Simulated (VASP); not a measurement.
All values below come from HSE06 screened hybrid, VASP's PBE PAW potentials (set 64) (plane waves; VASP).

Input for VASP

INCAR:
```
SYSTEM=CuSi63
PREC=Normal; ENCUT=400; LREAL=Auto
LASPH=T; ISYM=0; NELECT=261.0
EDIFF=1E-5; NELM=50; NELMIN=4
ALGO=Normal; LMAXMIX=4
ISMEAR=0; SIGMA=0.05
GGA=PE; LHFCALC=T; AEXX=0.25
HFSCREEN=0.2; PRECFOCK=Fast
ISPIN=2; MAGMOM=64*0.0156; NUPDOWN=1
ISIF=0
LWAVE=F; LCHARG=F; LORBIT=10
```

**POSCAR**
```
CuSi63
1
   10.9370747000     0.0000000000     0.0000000000
    0.0000000000    10.9370747000     0.0000000000
    0.0000000000     0.0000000000    10.9370747000
Si Cu
63 1
Direct
  0.5001119250   0.9997175103   0.0001947253
  0.6260028975   0.1255128158   0.1256406767
  0.7501499944   0.2496276960   0.0000838638
  0.8753017661   0.3741727838   0.1249718590
  0.7499463496   0.9996256497   0.2501703134
  0.8747344854   0.1255597234   0.3739889029
  0.0000210142   0.9996763144   0.9999555670
  0.1249392819   0.1250954314   0.1249879408
  0.2500782814   0.2499066901   0.0004478683
  0.3756836519   0.3753030470   0.1250800183
  0.5000257854   0.4999926793   0.0001450004
  0.6249645195   0.6245709709   0.1249131894
  0.7499289887   0.7498871768   0.0002765437
  0.8750719462   0.8754188298   0.1249936587
  0.2503396367   0.0005556938   0.2503715380
  0.3757882133   0.1257523870   0.3756795388
  0.4996602554   0.2509887389   0.2509817823
  0.6254788655   0.3780504685   0.3749471898
  0.7504303493   0.5000430238   0.2496122143
  0.8750548812   0.6246044863   0.3751240646
  0.5000435329   0.9998698017   0.4999408362
  0.6243696042   0.1254960007   0.6243810609
  0.7492578373   0.2508141727   0.5006003734
  0.8753704314   0.3751494611   0.6245662606
  0.7497204578   0.0002562376   0.7497279911
  0.8750593427   0.1250167163   0.8750816027
  0.9998873314   0.4994391267   0.0003075621
  0.1251071135   0.6266420450   0.1253747492
  0.2499618474   0.7500270008   0.9999880139
  0.3737457788   0.8753959468   0.1254059843
  0.0003851369   0.2498979146   0.2500669940
  0.1250177121   0.3753895143   0.3755810991
  0.2508882139   0.4986274571   0.2507875285
  0.3754050833   0.6252773256   0.3753623833
  0.5012258189   0.7489341289   0.2507181359
  0.6247738084   0.8751884899   0.3754759991
  0.9998827602   0.9995697631   0.5000637498
  0.1253798066   0.1254863290   0.6260385342
  0.2509444707   0.2509679490   0.4995005698
  0.3742639708   0.3777221693   0.6265762910
  0.6245439990   0.6247658113   0.6255339005
  0.7490301643   0.7485254474   0.4990017430
  0.8745233360   0.8750273302   0.6262237989
  0.2500528433   0.9997221475   0.7499465107
  0.3738416326   0.1253834930   0.8749738416
  0.5005784227   0.2504885451   0.7496274616
  0.6245999018   0.3750188791   0.8755747060
  0.7494534158   0.4982478053   0.7496172093
  0.8750020334   0.6266918913   0.8750438134
  0.9997000838   0.7499026033   0.2502117894
  0.1252713896   0.8753131381   0.3738154084
  0.0000345436   0.5000507499   0.4999744081
  0.1247864337   0.6247372967   0.6249333925
  0.2508113874   0.7489412146   0.5011774105
  0.3753203815   0.8754307755   0.6247388132
  0.9999575320   0.2497212049   0.7501181417
  0.1244590629   0.3741626978   0.8758069747
  0.2490596005   0.5003124357   0.7510471844
  0.3749161306   0.6247776749   0.8755962376
  0.4987072709   0.7489950729   0.7495678656
  0.6262533212   0.8752714199   0.8749334913
  0.0001682615   0.7499557049   0.7498392494
  0.1249082267   0.8753888533   0.8750485503
  0.4994574776   0.4980021401   0.5002419234
```

KPOINTS:
```
Automatic mesh
0
gamma
  1 1 1
```

POTCAR, in this order: Si Cu (PBE.64 set). Program: vasp_gam. Read from the step before: WAVECAR.

Output of the run:

**OUTCAR**
```
 ion  position               nearest neighbor table
   1  0.500  1.000  0.000-  61 2.37  30 2.37   2 2.38  45 2.38
   2  0.626  0.126  0.126-   3 2.36   5 2.36   1 2.38  17 2.38
   3  0.750  0.250  0.000-   2 2.36  26 2.36   4 2.37  47 2.37
   4  0.875  0.374  0.125-  31 2.36  27 2.36   3 2.37  19 2.37
   5  0.750  1.000  0.250-   2 2.36  14 2.36   6 2.37  36 2.37
   6  0.875  0.126  0.374-  31 2.36   5 2.37  37 2.38  23 2.38
   7  0.000  1.000  1.000-  63 2.36  14 2.36  26 2.37   8 2.37
   8  0.125  0.125  0.125-  31 2.36   9 2.36  15 2.37   7 2.37
   9  0.250  0.250  0.000-  45 2.36   8 2.36  57 2.36  10 2.37
  10  0.376  0.375  0.125-  33 2.36  11 2.36  17 2.36   9 2.37
  11  0.500  0.500  0.000-  10 2.36  47 2.36  12 2.36  59 2.36
  12  0.625  0.625  0.125-  35 2.36  11 2.36  19 2.37  13 2.37
  13  0.750  0.750  0.000-  49 2.36  61 2.36  12 2.37  14 2.37
  14  0.875  0.875  0.125-   7 2.36   5 2.36  50 2.37  13 2.37
  15  0.250  0.001  0.250-  30 2.36  51 2.36   8 2.37  16 2.37
  16  0.376  0.126  0.376-  17 2.36  39 2.36  21 2.36  15 2.37
  17  0.500  0.251  0.251-  16 2.36  10 2.36  18 2.38   2 2.38
  18  0.625  0.378  0.375-  64 2.34  19 2.35  23 2.38  17 2.38
  19  0.750  0.500  0.250-  18 2.35  12 2.37  20 2.37   4 2.37
  20  0.875  0.625  0.375-  42 2.36  52 2.36  19 2.37  50 2.37
  21  0.500  1.000  0.500-  36 2.36  55 2.36  22 2.36  16 2.36
  22  0.624  0.125  0.624-  23 2.36  46 2.36  21 2.36  25 2.37
  23  0.749  0.251  0.501-  22 2.36  24 2.36  18 2.38   6 2.38
  24  0.875  0.375  0.625-  48 2.36  52 2.36  23 2.36  56 2.37
  25  0.750  0.000  0.750-  43 2.36  61 2.36  26 2.37  22 2.37
  26  0.875  0.125  0.875-   3 2.36  56 2.37   7 2.37  25 2.37
  27  1.000  0.499  0.000-  57 2.36   4 2.36  49 2.38  28 2.38
  28  0.125  0.627  0.125-  50 2.36  29 2.36  27 2.38  33 2.39
  29  0.250  0.750  1.000-  28 2.36  30 2.37  59 2.37  63 2.37
  30  0.374  0.875  0.125-  15 2.36  29 2.37   1 2.37  35 2.39
  31  0.000  0.250  0.250-   6 2.36   8 2.36   4 2.36  32 2.37
  32  0.125  0.375  0.376-  33 2.36  52 2.36  39 2.36  31 2.37
  33  0.251  0.499  0.251-  10 2.36  32 2.36  34 2.37  28 2.39
  34  0.375  0.625  0.375-  54 2.36  35 2.36  33 2.37  64 2.38
  35  0.501  0.749  0.251-  12 2.36  34 2.36  36 2.37  30 2.39
  36  0.625  0.875  0.375-  21 2.36  42 2.36  35 2.37   5 2.37
  37  1.000  1.000  0.500-  51 2.37  43 2.37   6 2.38  38 2.38
  38  0.125  0.125  0.626-  56 2.36  44 2.36  37 2.38  39 2.38
  39  0.251  0.251  0.500-  16 2.36  32 2.36  40 2.38  38 2.38
...
```

File OSZICAR:
```
       N       E                     dE             d eps       ncg     rms          rms(c)
DAV:   1    -0.403518186419E+03   -0.40352E+03   -0.12373E+01   939   0.188E+01    0.192E+01
DAV:   2    -0.403586165818E+03   -0.67979E-01   -0.17821E+00   960   0.102E+01    0.126E+01
DAV:   3    -0.403558989104E+03    0.27177E-01   -0.23251E-01  1050   0.481E+00    0.749E+00
DAV:   4    -0.403561386514E+03   -0.23974E-02   -0.72124E-02   951   0.838E-01    0.432E+00
DAV:   5    -0.403559180070E+03    0.22064E-02   -0.78276E-03   978   0.725E-01    0.252E+00
DAV:   6    -0.403558098033E+03    0.10820E-02   -0.48233E-03   996   0.513E-01    0.141E+00
DAV:   7    -0.403557990817E+03    0.10722E-03   -0.10239E-03   933   0.122E-01    0.790E-01
DAV:   8    -0.403557906401E+03    0.84416E-04   -0.12816E-04   768   0.286E-02    0.454E-01
DAV:   9    -0.403557881845E+03    0.24556E-04   -0.84336E-05   735   0.325E-02    0.258E-01
DAV:  10    -0.403557882514E+03   -0.66913E-06   -0.27876E-05   525   0.287E-02
   1 F= -.40355788E+03 E0= -.40355788E+03  d E =-.309180E-08  mag=     1.0000
```

**OUTCAR**
```
------------------------ aborting loop because EDIFF is reached ----------------------------------------
  volume of cell :     1308.29
      direct lattice vectors                 reciprocal lattice vectors
    10.937074700  0.000000000  0.000000000     0.091432127  0.000000000  0.000000000
     0.000000000 10.937074700  0.000000000     0.000000000  0.091432127  0.000000000
     0.000000000  0.000000000 10.937074700     0.000000000  0.000000000  0.091432127
 POSITION                                       TOTAL-FORCE (eV/Angst)
 -----------------------------------------------------------------------------------
      5.46976     10.93399      0.00213         0.008648     -0.032931      0.002400
      6.84664      1.37274      1.37414         0.058520      0.023741     -0.003771
      8.20445      2.73020      0.00092         0.010979     -0.023127     -0.020192
      9.57324      4.09236      1.36683         0.008737      0.003915     -0.015025
      8.20222     10.93298      2.73613         0.010822     -0.026189      0.004604
      9.56704      1.37326      4.09034        -0.016221      0.023016     -0.057389
      0.00023     10.93353     10.93659         0.006470     -0.014666      0.006188
      1.36647      1.36818      1.36700        -0.003015      0.013720     -0.000525
      2.73512      2.73325      0.00490        -0.008498     -0.031342      0.011216
      4.10888      4.10472      1.36801        -0.004502      0.012390     -0.019564
      5.46882      5.46846      0.00159         0.004880     -0.002056     -0.000332
      6.83528      6.83098      1.36618        -0.000441      0.017472     -0.028826
      8.20203      8.20157      0.00302        -0.001954     -0.014635      0.003708
      9.57073      9.57452      1.36706        -0.000595      0.026556     -0.005879
      2.73798      0.00608      2.73833         0.004418     -0.019924      0.010104
      4.11002      1.37536      4.10884         0.000251      0.011554      0.012283
      5.46482      2.74508      2.74501        -0.086474     -0.015695      0.001887
      6.84091      4.13477      4.10083         0.199986     -0.040494     -0.243155
      8.20751      5.46901      2.73003         0.026422      0.015884     -0.017946
      9.57054      6.83135      4.10276         0.026883      0.008578      0.000993
      5.46901     10.93565      5.46789         0.004046     -0.015342      0.004616
      6.82878      1.37256      6.82890        -0.011786      0.019005     -0.004198
      8.19469      2.74317      5.47510         0.014413     -0.019377      0.107847
      9.57399      4.10304      6.83093         0.000858      0.016132     -0.000454
      8.19975      0.00280      8.19983        -0.004264     -0.006574     -0.001194
      9.57059      1.36732      9.57083        -0.006147      0.014144     -0.002929
     10.93584      5.46240      0.00336         0.005105     -0.083135      0.001043
      1.36831      6.85363      1.37123        -0.007491      0.114397     -0.008971
      2.73385      8.20310     10.93694         0.015295     -0.013374      0.005408
      4.08769      9.57427      1.37157        -0.084178      0.020231     -0.008104
      0.00421      2.73315      2.73500         0.011907     -0.034136     -0.002818
      1.36733      4.10566      4.10776        -0.019495      0.009595      0.003043
      2.74398      5.45353      2.74288         0.022797     -0.133300      0.025988
      4.10583      6.83870      4.10537        -0.225885      0.223843     -0.211455
      5.48194      8.19115      2.74212         0.119207     -0.055516      0.037886
      6.83320      9.57200      4.10661        -0.005914      0.040013     -0.006471
     10.93579     10.93237      5.46923         0.009648     -0.026704     -0.006585
      1.37129      1.37245      6.84703        -0.001250      0.026379      0.065670
      2.74460      2.74486      5.46308         0.015182     -0.004307     -0.088583
      4.09335      4.13118      6.85291        -0.234635     -0.029943      0.208305
      6.83068      6.83311      6.84151         0.187130      0.241549      0.188454
      8.19220      8.18668      5.45762        -0.044810     -0.068958     -0.103313
      9.56473      9.57024      6.84906         0.008263      0.035976      0.081345
      2.73485     10.93404      8.20222         0.007839     -0.030162      0.004223
      4.08873      1.37133      9.56965        -0.068751      0.023706     -0.008929
      5.47486      2.73961      8.19873         0.113359     -0.003387     -0.003524
      6.83130      4.10161      9.57623        -0.007943      0.012314      0.005696
      8.19683      5.44937      8.19862        -0.015589     -0.134715     -0.017058
      9.56996      6.85418      9.57042        -0.009854      0.105724     -0.002896
     10.93379      8.20174      2.73659         0.011932     -0.008479      0.008568
      1.37010      9.57337      4.08845        -0.015863      0.027683     -0.073030
      0.00038      5.46909      5.46826         0.002713     -0.004180      0.006821
      1.36480      6.83280      6.83494        -0.028573      0.008843      0.002699
      2.74314      8.19123      5.48141         0.042031     -0.057438      0.114006
      4.10491      9.57465      6.83282         0.000133      0.033325      0.003339
     10.93661      2.73122      8.20410        -0.018322     -0.020292      0.010094
      1.36122      4.09225      9.57877        -0.014022     -0.000897      0.003834
      2.72398      5.47195      8.21426        -0.001522      0.008773      0.016454
      4.10049      6.83324      9.57646        -0.002580      0.002608      0.021943
      5.45440      8.19182      8.19808        -0.101848     -0.065891     -0.035075
      6.84938      9.57291      9.56921         0.063875      0.029322      0.007051
      0.00184      8.20232      8.20105         0.006046     -0.021860      0.000900
      1.36613      9.57419      9.57047        -0.009805      0.027887      0.004647
      5.46260      5.44669      5.47118         0.033432     -0.139252      0.004930
 -----------------------------------------------------------------------------------
    total drift:                                0.006892      0.016098      0.019091
  FREE ENERGIE OF THE ION-ELECTRON SYSTEM (eV)
  ---------------------------------------------------
  free  energy   TOTEN  =      -403.5578825138 eV

  energy  without entropy=     -403.5578825107  energy(sigma->0) =     -403.55788251

  exchange ACFDT corr.  =         0.00000000  see jH, gK, PRB 81, 115126

 total charge

# of ion       s       p       d       tot
------------------------------------------
    1        0.756   0.937   0.000   1.693
    2        0.753   0.944   0.000   1.697
    3        0.748   0.956   0.000   1.704
    4        0.752   0.951   0.000   1.702
    5        0.748   0.957   0.000   1.705
    6        0.753   0.943   0.000   1.696
    7        0.748   0.956   0.000   1.704
    8        0.749   0.952   0.000   1.702
    9        0.748   0.956   0.000   1.704
   10        0.748   0.958   0.000   1.706
   11        0.747   0.961   0.000   1.708
   12        0.748   0.959   0.000   1.706
   13        0.748   0.957   0.000   1.705
   14        0.750   0.952   0.000   1.701
   15        0.748   0.956   0.000   1.704
   16        0.747   0.959   0.000   1.706
   17        0.754   0.942   0.000   1.695
   18        0.775   0.908   0.000   1.684
   19        0.752   0.952   0.000   1.704
   20        0.748   0.959   0.000   1.706
   21        0.747   0.962   0.000   1.708
   22        0.747   0.958   0.000   1.706
   23        0.754   0.941   0.000   1.695
   24        0.748   0.958   0.000   1.706
...
```
(Selected blocks of OUTCAR.)

### OUTCAR
```
 val. band max:        5.4322117205   @ k =   0.0000   0.0000   0.0000

 cond. band min:       5.8325455370   @ k =   0.0000   0.0000   0.0000


 Fermi energy:         5.6323803512

 spin component 1

 k-point     1 :       0.0000    0.0000    0.0000
  band No.  band energies     occupation
      1      -7.8698      1.00000
      2      -6.7242      1.00000
      3      -6.7224      1.00000
      4      -6.7182      1.00000
      5      -6.7162      1.00000
      6      -6.7132      1.00000
      7      -6.5675      1.00000
      8      -5.6877      1.00000
      9      -5.6843      1.00000
     10      -5.6781      1.00000
     11      -5.6744      1.00000
     12      -5.6720      1.00000
     13      -5.6719      1.00000
     14      -5.6699      1.00000
     15      -5.6676      1.00000
     16      -5.6653      1.00000
     17      -5.6634      1.00000
     18      -5.6626      1.00000
     19      -5.4836      1.00000
     20      -5.3742      1.00000
     21      -5.3734      1.00000
     22      -5.3655      1.00000
     23      -4.8843      1.00000
     24      -3.3822      1.00000
     25      -3.3713      1.00000
     26      -3.3587      1.00000
     27      -3.3517      1.00000
     28      -3.3458      1.00000
     29      -3.3171      1.00000
     30      -3.2227      1.00000
     31      -3.2144      1.00000
     32      -3.2082      1.00000
     33      -3.2016      1.00000
     34      -3.1942      1.00000
     35      -3.1907      1.00000
     36      -3.1825      1.00000
     37      -3.1773      1.00000
     38      -3.1766      1.00000
     39      -3.1702      1.00000
     40      -3.1681      1.00000
     41      -2.5367      1.00000
     42      -2.3468      1.00000
     43      -2.3225      1.00000
     44      -2.3092      1.00000
     45      -1.9061      1.00000
     46      -0.8452      1.00000
     47      -0.8191      1.00000
     48      -0.8016      1.00000
     49      -0.7844      1.00000
...
```

The cell is charged, with a uniform compensating background. The supercell is sampled at Γ alone, which is coarse: total energies, pressure and levels can be off, energies of defects by several tenths of an eV.

The cell is a supercell with a defect, built from Si (diamond): Cu_Si, charge +2. The cell's shape comes from a PBE relaxation.
